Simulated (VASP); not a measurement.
# BrCl: screened Coulomb integrals of an active space by constrained RPA

BrCl, molecule in box, 2 atoms in the cell. PBE, constrained RPA for the effective Coulomb interaction; PAW potentials Cl_GW, Br_GW (PBE set).

Target states: HOMO-1 to LUMO+1; Empty bands asked for: 150; Cutoff of the response function (eV): 100.

## Input

INCAR.step1:
```
ENCUT = 350
PREC = Accurate
ISMEAR = -1
SIGMA = 0.02
LASPH = T
EDIFF = 1E-7
GGA = PE
ALGO = Normal
NELM = 150
LWAVE = T
LCHARG = F
```

INCAR.step2, as INCAR.step1 but for:
```
- ALGO = Normal
- NELM = 150
+ ALGO = Exact
+ NELM = 1
+ NBANDS = 157
+ LOPTICS = T
```

INCAR.step3:
```
SYSTEM = BrCl
ENCUT    = 350            ! plane-wave cutoff, eV
PREC     = Accurate       ! precision mode
ISMEAR   = -1             ! smearing method
SIGMA    = 0.02           ! smearing width, eV
LASPH    = .TRUE.         ! aspherical terms in the spheres
GGA      = PE             ! functional
ALGO     = CRPA           ! electronic algorithm
NBANDS   = 160            ! bands
ENCUTGW  = 100            ! cutoff of the response function
PRECFOCK = Fast         
LOCALIZED_BASIS= BLOCH        
LWAVE    = .FALSE.        ! write WAVECAR
LCHARG   = .FALSE.        ! write CHGCAR
NCRPA_BANDS= 6 7 8 9      
NTARGET_STATES= 6 7 8 9       
```

KPOINTS:
```
k-points
0
Gamma
  1 1 1
```

POSCAR:
```
BrCl
1.0
    5.5000000000      0.0000000000      0.0000000000
    0.0000000000      5.5000000000      0.0000000000
    0.0000000000      0.0000000000      7.6400000000
Cl Br
1 1
Direct
    0.5000000000      0.5000000000      0.3602051700
    0.5000000000      0.5000000000      0.6397948300
```

Commands (each step's output is kept before the next begins):
```
cat potpaw_PBE.64/Cl_GW/POTCAR potpaw_PBE.64/Br_GW/POTCAR > POTCAR
cp INCAR.step1 INCAR
mpirun -np 4 vasp_std > vasp.out
cp INCAR.step2 INCAR
mpirun -np 4 vasp_std > vasp.out
cp INCAR.step3 INCAR
mpirun -np 4 vasp_std > vasp.out
```

## Result

- Screened Coulomb integral, mean over all pairs of target states (eV): 6.06
- Bare Coulomb integral, mean over all pairs (eV): 8.30
- Screened exchange between different states, mean (eV): 0.20
- Bare exchange between different states, mean (eV): 0.26

Screened density-density integrals (eV):

| State | 1 | 2 | 3 | 4 |
|---|---|---|---|---|
| 1 | 7.50 | 6.84 | 6.85 | 4.78 |
| 2 | 6.84 | 7.50 | 6.85 | 4.78 |
| 3 | 6.85 | 6.85 | 7.44 | 4.74 |
| 4 | 4.78 | 4.78 | 4.74 | 4.87 |

Screened exchange integrals (eV):

| State | 1 | 2 | 3 | 4 |
|---|---|---|---|---|
| 1 | 7.50 | 0.33 | 0.34 | 0.05 |
| 2 | 0.33 | 7.50 | 0.34 | 0.05 |
| 3 | 0.34 | 0.34 | 7.44 | 0.06 |
| 4 | 0.05 | 0.05 | 0.06 | 4.87 |

Bare density-density integrals (eV):

| State | 1 | 2 | 3 | 4 |
|---|---|---|---|---|
| 1 | 10.37 | 9.50 | 9.56 | 6.34 |
| 2 | 9.50 | 10.37 | 9.56 | 6.34 |
| 3 | 9.56 | 9.56 | 10.42 | 6.29 |
| 4 | 6.34 | 6.34 | 6.29 | 6.44 |

Limits: the molecule sits in a small periodic box, and no larger one was tried.

VASP 6.6.1 took 22 s on 4 cores (Intel Xeon 6975P-C (Granite Rapids)), a shared host.
